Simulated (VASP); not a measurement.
A VASP calculation is set up with these files.

**POSCAR**
```
MnAs
1
    1.8743573603    -3.2464816660    -0.0000000000
    1.8743573603     3.2464816660    -0.0000000000
    0.0000000000    -0.0000000000     5.5558505118
Mn As
2 2
Direct
  0.0000000000   0.0000000000   0.5000000000
  0.0000000000   0.0000000000   0.0000000000
  0.3333330000   0.6666670000   0.2500000000
  0.6666670000   0.3333330000   0.7500000000
```

KPOINTS:
```
Automatic mesh
0
Gamma
9 9 5
0 0 0
```

INCAR:
```
# general
SYSTEM =MnAs
PREC   =Accurate
ENCUT  =520   # plane-wave cut-off (eV)
LREAL  =.FALSE.   # projection in real space or not
LASPH  =.TRUE.   # aspherical one-centre terms

# electronic loop
EDIFF  =1E-6   # SCF stop (eV)
NELM   =100   # most electronic steps
ALGO   =Normal   # blocked Davidson
LMAXMIX=4   # l cut-off of mixed one-centre charges

# smearing
ISMEAR =1
SIGMA  =0.1   # width (eV)

# functional
GGA    =RE   # revPBE

# spin
ISPIN  =2   # spin-polarised
MAGMOM =3.6 3.6 0.0 0.0

# ions
IBRION =2
NSW    =60   # most ionic steps
ISIF   =3
EDIFFG =-0.02   # ionic stop

# output
LWAVE  =.FALSE.
LCHARG =.FALSE.
LORBIT =10
```

POTCAR, in this order: Mn_pv As (PBE.64 set). Program: vasp_std.

Translate this revPBE calculation to Quantum ESPRESSO's pw.x.

One equivalent input (not run):
```
&CONTROL
  calculation = 'vc-relax'
  pseudo_dir = './pseudo'
  outdir = './out'
  tprnfor = .true.
  tstress = .true.
  nstep = 60
  forc_conv_thr = 0.00078
/
&SYSTEM
  ibrav = 0
  nat = 4
  ntyp = 2
  ecutwfc = 96
  occupations = 'smearing'
  smearing = 'methfessel-paxton'
  degauss = 0.00735
  input_dft = 'revpbe'
  nspin = 2
  starting_magnetization(1) = 0.36
/
&ELECTRONS
  conv_thr = 7.3e-08
  electron_maxstep = 100
/
&IONS
/
&CELL
/
ATOMIC_SPECIES
  Mn 54.938 Mn.upf
  As 74.922 As.upf
CELL_PARAMETERS angstrom
     1.8743574   -3.2464817   -0.0000000
     1.8743574    3.2464817   -0.0000000
     0.0000000   -0.0000000    5.5558505
ATOMIC_POSITIONS crystal
  Mn   0.0000000  0.0000000  0.5000000
  Mn   0.0000000  0.0000000  0.0000000
  As   0.3333330  0.6666670  0.2500000
  As   0.6666670  0.3333330  0.7500000
K_POINTS automatic
  9 9 5 0 0 0
```
The two are equivalent in intent, not identical: the potentials are each code's own (VASP's PAW set, PseudoDojo norm-conserving files in pw.x), so ENCUT and ecutwfc are chosen apart and not converted; conv_thr bounds pw.x's estimated SCF error, while EDIFF bounds the energy change between steps; starting_magnetization is a fraction of the valence charge and MAGMOM a moment in μB, so they match only roughly; forc_conv_thr acts on force components and is met together with etot_conv_thr.

The compound is MnAs in the NiAs type structure. This run relaxes it. Symmetry was kept, so distortions that lower it aren't found. The start is the result of an earlier pass.
